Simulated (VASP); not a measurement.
All values below come from PBEsol GGA, VASP's PBE PAW potentials (set 64) (plane waves; VASP).

The input files of a VASP run:

**INCAR**
```
SYSTEM = P
PREC = Accurate; ENCUT = 500; LREAL = .FALSE.
LASPH = .TRUE.
EDIFF = 1E-6; NELM = 100; ALGO = Normal
ISMEAR = 1; SIGMA = 0.1
GGA = PS
IBRION = 2; NSW = 40; ISIF = 3
EDIFFG = -0.02; PSTRESS = 300
LWAVE = .FALSE.; LCHARG = .FALSE.
```

### KPOINTS
```
K-points
0
gamma
  10 10 9
0 0 0
```

**POSCAR**
```
P
1
    1.6615775911    -4.6283778606     0.0000000000
    1.6615775911     4.6283778606     0.0000000000
    0.0000000000     0.0000000000     3.3654219524
P
4
Direct
  0.1191306205   0.8808693795   0.9708142075
  0.3808693795   0.6191306205   0.4708142075
  0.6191306205   0.3808693795   0.5291857925
  0.8808693795   0.1191306205   0.0291857925
```

POTCAR, in this order: P (PBE.64 set). Program: vasp_std.

Output

File OSZICAR:
```
...
DAV:   4    -0.216302570045E+02    0.40971E-04   -0.13901E-04  5588   0.796E-02    0.176E-02
DAV:   5    -0.216302576564E+02   -0.65198E-06   -0.13018E-05  5294   0.267E-02    0.964E-03
DAV:   6    -0.216302576732E+02   -0.16747E-07   -0.67453E-07  2878   0.663E-03
  10 F= -.12596221E+02 E0= -.12596348E+02  d E =-.499198E-02
       N       E                     dE             d eps       ncg     rms          rms(c)
DAV:   1    -0.215951392152E+02    0.35118E-01   -0.66295E-01  4940   0.524E+00    0.691E-01
DAV:   2    -0.215957671771E+02   -0.62796E-03   -0.33962E-02  5656   0.141E+00    0.205E-01
DAV:   3    -0.215946122460E+02    0.11549E-02   -0.12542E-03  5524   0.262E-01    0.830E-02
DAV:   4    -0.215944619994E+02    0.15025E-03   -0.51911E-04  5516   0.154E-01    0.351E-02
DAV:   5    -0.215944625559E+02   -0.55658E-06   -0.47657E-05  5378   0.512E-02    0.201E-02
DAV:   6    -0.215944626447E+02   -0.88738E-07   -0.23986E-06  3980   0.124E-02
  11 F= -.12602350E+02 E0= -.12602086E+02  d E =-.111210E-01
       N       E                     dE             d eps       ncg     rms          rms(c)
DAV:   1    -0.215148827062E+02    0.79580E-01   -0.27406E+00  4946   0.106E+01    0.149E+00
DAV:   2    -0.215175600388E+02   -0.26773E-02   -0.13744E-01  5650   0.284E+00    0.411E-01
DAV:   3    -0.215130228197E+02    0.45372E-02   -0.46652E-03  5506   0.515E-01    0.177E-01
DAV:   4    -0.215123062596E+02    0.71656E-03   -0.23182E-03  5610   0.329E-01    0.674E-02
DAV:   5    -0.215123110413E+02   -0.47817E-05   -0.23229E-04  5330   0.115E-01    0.449E-02
DAV:   6    -0.215123107810E+02    0.26038E-06   -0.10898E-05  5564   0.265E-02    0.148E-02
DAV:   7    -0.215123102626E+02    0.51837E-06   -0.20559E-06  3502   0.115E-02
  12 F= -.12605028E+02 E0= -.12605116E+02  d E =-.137989E-01
       N       E                     dE             d eps       ncg     rms          rms(c)
DAV:   1    -0.215566254230E+02   -0.44315E-01   -0.65213E-01  4940   0.530E+00    0.682E-01
DAV:   2    -0.215575537386E+02   -0.92832E-03   -0.34877E-02  5668   0.142E+00    0.218E-01
DAV:   3    -0.215564155943E+02    0.11381E-02   -0.11643E-03  5514   0.257E-01    0.871E-02
DAV:   4    -0.215562537073E+02    0.16189E-03   -0.53076E-04  5596   0.157E-01    0.272E-02
DAV:   5    -0.215562520021E+02    0.17052E-05   -0.49608E-05  5246   0.527E-02    0.203E-02
DAV:   6    -0.215562515250E+02    0.47709E-06   -0.16171E-06  3532   0.103E-02
  13 F= -.12606957E+02 E0= -.12607090E+02  d E =-.157275E-01
       N       E                     dE             d eps       ncg     rms          rms(c)
DAV:   1    -0.215451238806E+02    0.11128E-01   -0.47884E-02  4976   0.142E+00    0.188E-01
DAV:   2    -0.215451761990E+02   -0.52318E-04   -0.24896E-03  5626   0.382E-01    0.571E-02
DAV:   3    -0.215450921045E+02    0.84095E-04   -0.88068E-05  5524   0.702E-02    0.230E-02
DAV:   4    -0.215450805808E+02    0.11524E-04   -0.39753E-05  5644   0.429E-02    0.803E-03
DAV:   5    -0.215450809411E+02   -0.36031E-06   -0.37503E-06  4518   0.145E-02
  14 F= -.12607162E+02 E0= -.12607318E+02  d E =-.159334E-01
       N       E                     dE             d eps       ncg     rms          rms(c)
DAV:   1    -0.216016560798E+02   -0.56575E-01   -0.20600E-01  4898   0.295E+00    0.407E-01
DAV:   2    -0.216015100581E+02    0.14602E-03   -0.10840E-02  5736   0.798E-01    0.184E-01
DAV:   3    -0.216010026775E+02    0.50738E-03   -0.44987E-04  5272   0.152E-01    0.748E-02
DAV:   4    -0.216009027859E+02    0.99892E-04   -0.23934E-04  5492   0.101E-01    0.219E-02
DAV:   5    -0.216009000758E+02    0.27101E-05   -0.15683E-05  5324   0.300E-02    0.924E-03
DAV:   6    -0.216008994557E+02    0.62002E-06   -0.84917E-07  2928   0.712E-03
  15 F= -.12609200E+02 E0= -.12609316E+02  d E =-.203784E-02
       N       E                     dE             d eps       ncg     rms          rms(c)
DAV:   1    -0.215994287334E+02    0.14713E-02   -0.15775E-04  4892   0.817E-02    0.109E-02
DAV:   2    -0.215994286711E+02    0.62255E-07   -0.85241E-06  5622   0.224E-02
  16 F= -.12609202E+02 E0= -.12609318E+02  d E =-.203955E-02
       N       E                     dE             d eps       ncg     rms          rms(c)
DAV:   1    -0.216063957792E+02   -0.69670E-02   -0.19224E-02  5144   0.907E-01    0.120E-01
DAV:   2    -0.216064145772E+02   -0.18798E-04   -0.10375E-03  5420   0.249E-01    0.380E-02
DAV:   3    -0.216063777838E+02    0.36793E-04   -0.34645E-05  5476   0.452E-02    0.171E-02
DAV:   4    -0.216063715096E+02    0.62743E-05   -0.21893E-05  5426   0.315E-02    0.490E-03
DAV:   5    -0.216063714837E+02    0.25848E-07   -0.17072E-06  3352   0.987E-03
  17 F= -.12610100E+02 E0= -.12610083E+02  d E =-.897790E-03
       N       E                     dE             d eps       ncg     rms          rms(c)
DAV:   1    -0.216192397343E+02   -0.12868E-01   -0.76723E-02  5162   0.181E+00    0.239E-01
DAV:   2    -0.216193140350E+02   -0.74301E-04   -0.41044E-03  5438   0.497E-01    0.769E-02
DAV:   3    -0.216191688580E+02    0.14518E-03   -0.13789E-04  5484   0.901E-02    0.351E-02
DAV:   4    -0.216191430223E+02    0.25836E-04   -0.88338E-05  5432   0.636E-02    0.101E-02
DAV:   5    -0.216191431145E+02   -0.92211E-07   -0.69564E-06  4886   0.197E-02
  18 F= -.12610932E+02 E0= -.12610896E+02  d E =-.173048E-02
       N       E                     dE             d eps       ncg     rms          rms(c)
DAV:   1    -0.216133640928E+02    0.57789E-02   -0.15248E-02  5300   0.775E-01    0.810E-02
DAV:   2    -0.216133798702E+02   -0.15777E-04   -0.52010E-04  5278   0.174E-01    0.365E-02
DAV:   3    -0.216133636323E+02    0.16238E-04   -0.19194E-05  5536   0.312E-02    0.143E-02
DAV:   4    -0.216133620754E+02    0.15569E-05   -0.66724E-06  5234   0.176E-02    0.427E-03
DAV:   5    -0.216133623016E+02   -0.22620E-06   -0.56564E-07  2752   0.576E-03
  19 F= -.12611741E+02 E0= -.12611801E+02  d E =-.808557E-03
       N       E                     dE             d eps       ncg     rms          rms(c)
DAV:   1    -0.215930651290E+02    0.20297E-01   -0.13897E-01  5276   0.234E+00    0.241E-01
DAV:   2    -0.215932459024E+02   -0.18077E-03   -0.47767E-03  5254   0.529E-01    0.107E-01
DAV:   3    -0.215931175601E+02    0.12834E-03   -0.16183E-04  5536   0.912E-02    0.439E-02
DAV:   4    -0.215931021561E+02    0.15404E-04   -0.59782E-05  5408   0.529E-02    0.126E-02
DAV:   5    -0.215931028523E+02   -0.69622E-06   -0.55927E-06  5120   0.178E-02
  20 F= -.12611651E+02 E0= -.12611853E+02  d E =-.718357E-03
       N       E                     dE             d eps       ncg     rms          rms(c)
DAV:   1    -0.216048385805E+02   -0.11736E-01   -0.41631E-02  5270   0.128E+00    0.129E-01
DAV:   2    -0.216048944275E+02   -0.55847E-04   -0.14355E-03  5266   0.290E-01    0.592E-02
DAV:   3    -0.216048557948E+02    0.38633E-04   -0.46973E-05  5520   0.491E-02    0.250E-02
DAV:   4    -0.216048500439E+02    0.57509E-05   -0.19044E-05  5444   0.298E-02    0.670E-03
DAV:   5    -0.216048496147E+02    0.42918E-06   -0.17315E-06  3050   0.101E-02
  21 F= -.12612331E+02 E0= -.12612541E+02  d E =-.139851E-02
       N       E                     dE             d eps       ncg     rms          rms(c)
DAV:   1    -0.216081168623E+02   -0.32668E-02   -0.13113E-02  4778   0.756E-01    0.116E-01
DAV:   2    -0.216080960434E+02    0.20819E-04   -0.80099E-04  5672   0.216E-01    0.337E-02
DAV:   3    -0.216080528674E+02    0.43176E-04   -0.40901E-05  5310   0.478E-02    0.141E-02
DAV:   4    -0.216080456488E+02    0.72186E-05   -0.24048E-05  5396   0.329E-02    0.317E-03
DAV:   5    -0.216080456845E+02   -0.35670E-07   -0.18062E-06  3520   0.994E-03
  22 F= -.12612607E+02 E0= -.12612826E+02  d E =-.275999E-03
```

File OUTCAR:
```
------------------------ aborting loop because EDIFF is reached ----------------------------------------
  FORCE on cell =-STRESS in cart. coord.  units (eV):
  Direction    XX          YY          ZZ          XY          YZ          ZX
  --------------------------------------------------------------------------------------
  Total        8.9605899      8.9348923      8.9813099      0.0000000      0.0000000      0.0000000
  in kB      298.8377832    297.9807600    299.5287977      0.0000000      0.0000000      0.0000000
  external PRESSURE =      -1.2175530 kB  Pullay stress =     300.0000000 kB
  volume of cell :       48.04
      direct lattice vectors                 reciprocal lattice vectors
     1.621164894 -4.557224984  0.000000000     0.308420200 -0.109715891 -0.000000000
     1.621164894  4.557224984 -0.000000000     0.308420200  0.109715891  0.000000000
     0.000000000 -0.000000000  3.251277391     0.000000000  0.000000000  0.307571419
 POSITION                                       TOTAL-FORCE (eV/Angst)
 -----------------------------------------------------------------------------------
      1.62116      3.45109      0.00152         0.000000     -0.010693     -0.004574
      1.62116      1.10613      1.62715         0.000000      0.010693     -0.004574
      1.62116     -1.10613      1.62412         0.000000     -0.010693      0.004574
      1.62116     -3.45109      3.24976         0.000000      0.010693      0.004574
 -----------------------------------------------------------------------------------
    total drift:                               -0.000000     -0.000000     -0.000000
  FREE ENERGIE OF THE ION-ELECTRON SYSTEM (eV)
  ---------------------------------------------------
  free  energy   TOTEN  =       -21.6080456845 eV

  energy  without entropy=      -21.6087032761  energy(sigma->0) =      -21.60826488
  enthalpy is  TOTEN    =       -12.6126069047 eV   P V=        8.9954387798

 reached required accuracy - stopping structural energy minimisation
```
(Selected blocks of OUTCAR.)

**CONTCAR**
```
P
   1.00000000000000
     1.6211648936763037   -4.5572249840654626    0.0000000000000000
     1.6211648936763037    4.5572249840654626   -0.0000000000000000
     0.0000000000000000   -0.0000000000000000    3.2512773914072093
  P
     4
Direct
     0.1213600618223856    0.8786399381776143    0.0004663698862115
     0.3786399381776145    0.6213600618223857    0.5004663698862115
     0.6213600618223857    0.3786399381776145    0.4995336301137885
     0.8786399381776143    0.1213600618223856    0.9995336301137886
```

Energy and stress use the plane-wave basis of the starting cell. The relaxation has no dispersion term.

The run starts from P in a compressed black structure and relaxes it under an external pressure of 30 GPa. Each puckered layer keeps its two tiers of atoms, but the zigzag chains within a tier merge into a nearly square net, so that a layer becomes a pair of such nets, one right above the other. This is a hypothetical phase: real phosphorus is simple cubic at this pressure. Symmetry was kept, so distortions that lower it aren't found.
